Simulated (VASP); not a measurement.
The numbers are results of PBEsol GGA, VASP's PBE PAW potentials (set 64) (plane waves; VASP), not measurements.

VASP input:

**KPOINTS**
```
Automatic mesh
0
G
  10 10 8
```

### POSCAR
```
HfB2
1
    1.5613703815    -2.7043730586    -0.0000000000
    1.5613703815     2.7043730586    -0.0000000000
   -0.0000000000    -0.0000000000     3.4547709102
Hf B
1 2
Direct
  0.0000000000   1.0000000000   0.0000000000
  0.3333330000   0.6666670000   0.5000000000
  0.6666670000   0.3333330000   0.5000000000
```

**INCAR**
```
SYSTEM = HfB2
PREC = Accurate
ENCUT = 520
EDIFF = 1E-6
NELM = 100
ALGO = Normal
LREAL = .FALSE.
LASPH = .TRUE.
ISMEAR = 1
SIGMA = 0.1
GGA = PS
LMAXMIX = 6
LWAVE = .FALSE.
LCHARG = .FALSE.
IBRION = 2
ISIF = 3
NSW = 60
EDIFFG = -0.02
```

POTCAR, in this order: Hf_pv B (PBE.64 set). Program: vasp_std.

What VASP printed:

### OSZICAR
```
       N       E                     dE             d eps       ncg     rms          rms(c)
DAV:   1     0.286231854003E+02    0.28623E+02   -0.83918E+03  1680   0.126E+03
DAV:   2    -0.282926359886E+02   -0.56916E+02   -0.53083E+02  2064   0.245E+02
DAV:   3    -0.300719943591E+02   -0.17794E+01   -0.17494E+01  2220   0.330E+01
DAV:   4    -0.300855034011E+02   -0.13509E-01   -0.13502E-01  2004   0.313E+00
DAV:   5    -0.300856353368E+02   -0.13194E-03   -0.13188E-03  2172   0.256E-01    0.552E+01
DAV:   6    -0.279801760530E+02    0.21055E+01   -0.47936E+00  2008   0.145E+01    0.399E+01
DAV:   7    -0.279380899231E+02    0.42086E-01   -0.16211E+00  2084   0.884E+00    0.109E+01
DAV:   8    -0.278663719307E+02    0.71718E-01   -0.47653E-01  1992   0.489E+00    0.176E+00
DAV:   9    -0.278623772937E+02    0.39946E-02   -0.31227E-02  1976   0.140E+00    0.277E-01
DAV:  10    -0.278623097129E+02    0.67581E-04   -0.81142E-04  2044   0.251E-01    0.340E-01
DAV:  11    -0.278623092417E+02    0.47127E-06   -0.10027E-04  2036   0.783E-02    0.175E-01
DAV:  12    -0.278623054216E+02    0.38200E-05   -0.11528E-05  2052   0.285E-02    0.289E-02
DAV:  13    -0.278623055250E+02   -0.10340E-06   -0.38203E-07  1176   0.623E-03
   1 F= -.27862306E+02 E0= -.27862126E+02  d E =-.278623E+02
       N       E                     dE             d eps       ncg     rms          rms(c)
DAV:   1    -0.278625254049E+02   -0.21998E-03   -0.81622E-03  1792   0.855E-01    0.221E-01
DAV:   2    -0.278623699000E+02    0.15550E-03   -0.29459E-04  1972   0.168E-01    0.748E-02
DAV:   3    -0.278623175684E+02    0.52332E-04   -0.11794E-04  2060   0.945E-02    0.660E-02
DAV:   4    -0.278623145904E+02    0.29780E-05   -0.51877E-06  2036   0.211E-02    0.552E-02
DAV:   5    -0.278623124977E+02    0.20927E-05   -0.24729E-06  1812   0.102E-02    0.151E-02
DAV:   6    -0.278623122523E+02    0.24544E-06   -0.13828E-07   976   0.287E-03
   2 F= -.27862312E+02 E0= -.27862132E+02  d E =-.672725E-05
       N       E                     dE             d eps       ncg     rms          rms(c)
DAV:   1    -0.278623895579E+02   -0.77060E-04   -0.17813E-03  1788   0.399E-01    0.103E-01
DAV:   2    -0.278623558635E+02    0.33694E-04   -0.64026E-05  1944   0.784E-02    0.350E-02
DAV:   3    -0.278623450959E+02    0.10768E-04   -0.25596E-05  2064   0.441E-02    0.308E-02
DAV:   4    -0.278623446575E+02    0.43835E-06   -0.10274E-06  1184   0.987E-03
   3 F= -.27862345E+02 E0= -.27862165E+02  d E =-.391325E-04
```

### OUTCAR
```
------------------------ aborting loop because EDIFF is reached ----------------------------------------
  FORCE on cell =-STRESS in cart. coord.  units (eV):
  Direction    XX          YY          ZZ          XY          YZ          ZX
  --------------------------------------------------------------------------------------
  Total       -0.0055520     -0.0055520     -0.0317050      0.0000000     -0.0000000      0.0000000
  in kB       -0.3045623     -0.3045623     -1.7392248      0.0000000     -0.0000000      0.0000000
  external PRESSURE =      -0.7827831 kB  Pullay stress =       0.0000000 kB
  volume of cell :       29.21
      direct lattice vectors                 reciprocal lattice vectors
     1.562287017 -2.705960719  0.000000000     0.320043625 -0.184777257 -0.000000000
     1.562287017  2.705960719 -0.000000000     0.320043625  0.184777257 -0.000000000
     0.000000000  0.000000000  3.454380032    -0.000000000  0.000000000  0.289487546
 POSITION                                       TOTAL-FORCE (eV/Angst)
 -----------------------------------------------------------------------------------
      0.00000     -0.00000      0.00000         0.000000     -0.000000      0.000000
      1.56229      0.90199      1.72719        -0.000000      0.000000      0.000000
      1.56229     -0.90199      1.72719         0.000000     -0.000000     -0.000000
 -----------------------------------------------------------------------------------
    total drift:                                0.000000     -0.000000      0.000000
  FREE ENERGIE OF THE ION-ELECTRON SYSTEM (eV)
  ---------------------------------------------------
  free  energy   TOTEN  =       -27.8623446575 eV

  energy  without entropy=      -27.8618060949  energy(sigma->0) =      -27.86216514

 reached required accuracy - stopping structural energy minimisation
```
(Selected blocks of OUTCAR.)

File CONTCAR:
```
HfB2
   1.00000000000000
     1.5622870174199754   -2.7059607189877166    0.0000000000000000
     1.5622870174199754    2.7059607189877166   -0.0000000000000000
     0.0000000000000000    0.0000000000000000    3.4543800322303855
  Hf              B
     1     2
Direct
     0.0000000000000000    0.0000000000000000    0.0000000000000000
     0.3333330000000032    0.6666669999999968    0.5000000000000000
     0.6666669999999968    0.3333330000000032    0.5000000000000000
```

**OUTCAR**
```
 val. band max:        7.4944578342   @ k =   0.2000   0.2000   0.1250

 cond. band min:       7.7988573017   @ k =   0.1000   0.1000   0.2500


 Fermi energy:         7.5212715886

 k-point     1 :       0.0000    0.0000    0.0000
  band No.  band energies     occupation
      1     -22.8296      2.00000
      2     -22.3130      2.00000
      3     -22.3130      2.00000
      4      -6.1309      2.00000
      5       4.6113      2.00000
      6       4.7463      2.00000
      7       4.7464      2.00000
      8       4.9662      2.00000
      9      11.7643      0.00000
     10      11.7644      0.00000
     11      12.4634      0.00000
     12      12.4634      0.00000

 k-point     2 :       0.1000    0.0000    0.0000
  band No.  band energies     occupation
      1     -22.8161      2.00000
      2     -22.3958      2.00000
      3     -22.3313      2.00000
      4      -5.9111      2.00000
      5       4.1561      2.00000
      6       4.7393      2.00000
      7       4.7695      2.00000
      8       4.8268      2.00000
      9      11.0526      0.00000
     10      11.6118      0.00000
     11      11.6348      0.00000
     12      12.0274      0.00000

 k-point     3 :       0.2000    0.0000    0.0000
  band No.  band energies     occupation
      1     -22.7806      2.00000
      2     -22.6069      2.00000
      3     -22.3788      2.00000
      4      -5.2868      2.00000
      5       2.8393      2.00000
      6       4.3334      2.00000
      7       4.6679      2.00000
      8       5.2610      2.00000
      9       9.9158      0.00000
     10      11.2441      0.00000
     11      11.4636      0.00000
     12      11.9574      0.00000

 k-point     4 :       0.3000    0.0000    0.0000
  band No.  band energies     occupation
      1     -22.8568      2.00000
      2     -22.7363      2.00000
      3     -22.4369      2.00000
      4      -4.3415      2.00000
      5       1.3197      2.00000
      6       3.9012      2.00000
...
```

Unless said otherwise, spin-orbit coupling is left out, though it shifts the bands of the heavy elements here.

The compound is HfB2 in the AlB2 type structure. This run relaxes it. It is a metal: the "val. band max" and "cond. band min" that VASP prints are only levels on this k-mesh on either side of the Fermi energy, and their difference is no band gap. Symmetry was kept, so distortions that lower it aren't found. The start is the result of an earlier pass.
